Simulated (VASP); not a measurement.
VASP runs on InAu₃ (space group Pmmn) share one base input (PBEsol GGA, plane waves, VASP's PBE PAW potentials (set 64)) and change the settings named in each case.

**KPOINTS**
```
kpoints
0
Gamma
 3 3 3
```

**INCAR**
```
SYSTEM = InAu3
PREC = Accurate
ENCUT = 300
EDIFF = 1E-6
NELM = 100
ALGO = Normal
LREAL = .FALSE.
LASPH = .TRUE.
ISMEAR = -1
SIGMA = 0.1
GGA = PS
LMAXMIX = 6
LWAVE = .FALSE.
LCHARG = .FALSE.
ISIF = 2
```

File POSCAR:
```
InAu3
1.0
  4.8373300000   0.0000000000   0.0000000000
  0.0000000000   5.7787600000   0.0000000000
  0.0000000000   0.0000000000   5.2718300000
In Au
2 6
direct
  0.5000000000   0.5000000000   0.3354700000
  0.0000000000   0.0000000000   0.6645300000
  0.0000000000   0.5000000000   0.6626800000
  0.5000000000   0.0000000000   0.3373200000
  0.0000000000   0.7485300000   0.1632200000
  0.0000000000   0.2514700000   0.1632200000
  0.5000000000   0.7514700000   0.8367800000
  0.5000000000   0.2485300000   0.8367800000
```

POTCAR, in this order: In_d Au (PBE.64 set). Program: vasp_std.

| change | E(σ→0) (eV/atom) | pressure (GPa) | largest force (eV/Å) | −TS (eV) |
|---|---|---|---|---|
| base run | -3.8207 | -4.97 | 0.041 | -0.0782 |
| GGA removed, POTCAR In_d Au (LDA.64 set) | -4.2557 | (withheld) | 0.041 | (withheld) |
| GGA_COMPAT = .FALSE., LNONCOLLINEAR = .TRUE., LSORBIT = .TRUE., MAGMOM = 0.0 0.0 0.0 0.0 0.0 0.0 0.0 0.0 0.0 0.0 0.0 0.0 0.0 0.0 0.0 0.0 0.0 0.0 0.0 0.0 0.0 0.0 0.0 0.0, program vasp_ncl | -4.0416 | (withheld) | (withheld) | (withheld) |
| KPOINTS 2×2×2 Γ-centred mesh | -3.7905 | -5.72 | 0.160 | -0.0539 |

**Question.** Complete the blanks.

**Answer.** 
- GGA removed, POTCAR In_d Au (LDA.64 set), pressure (GPa): -8.40
- GGA removed, POTCAR In_d Au (LDA.64 set), −TS (eV): -0.0803
- GGA_COMPAT = .FALSE., LNONCOLLINEAR = .TRUE., LSORBIT = .TRUE., MAGMOM = 0.0 0.0 0.0 0.0 0.0 0.0 0.0 0.0 0.0 0.0 0.0 0.0 0.0 0.0 0.0 0.0 0.0 0.0 0.0 0.0 0.0 0.0 0.0 0.0, program vasp_ncl, pressure (GPa): -5.75
- GGA_COMPAT = .FALSE., LNONCOLLINEAR = .TRUE., LSORBIT = .TRUE., MAGMOM = 0.0 0.0 0.0 0.0 0.0 0.0 0.0 0.0 0.0 0.0 0.0 0.0 0.0 0.0 0.0 0.0 0.0 0.0 0.0 0.0 0.0 0.0 0.0 0.0, program vasp_ncl, largest force (eV/Å): 0.045
- GGA_COMPAT = .FALSE., LNONCOLLINEAR = .TRUE., LSORBIT = .TRUE., MAGMOM = 0.0 0.0 0.0 0.0 0.0 0.0 0.0 0.0 0.0 0.0 0.0 0.0 0.0 0.0 0.0 0.0 0.0 0.0 0.0 0.0 0.0 0.0 0.0 0.0, program vasp_ncl, −TS (eV): -0.0774

Energies of different potentials or functionals have different zeros.  Unless said otherwise, spin-orbit coupling is left out, though it shifts the bands of the heavy elements here. At 300 eV the pressure can carry a Pulay error. The 3×3×3 mesh is coarse for this metal: pressure, forces and −TS still move strongly between 2×2×2 and 3×3×3, so they aren't converged with k-points, and the small shifts between the other rows hold for this mesh only.

Left out are runs that ran out of time, are held back, or changed the cell or the kind of run, fixed moments of cells without a moment, rows past the twelfth, gaps on odd meshes, pressures of charged cells and columns that move by less than the noise.

The structure comes from a computed database's InAu3 entry (Pmmn); how it stands against other phases isn't given here. The cell was not relaxed at this level.
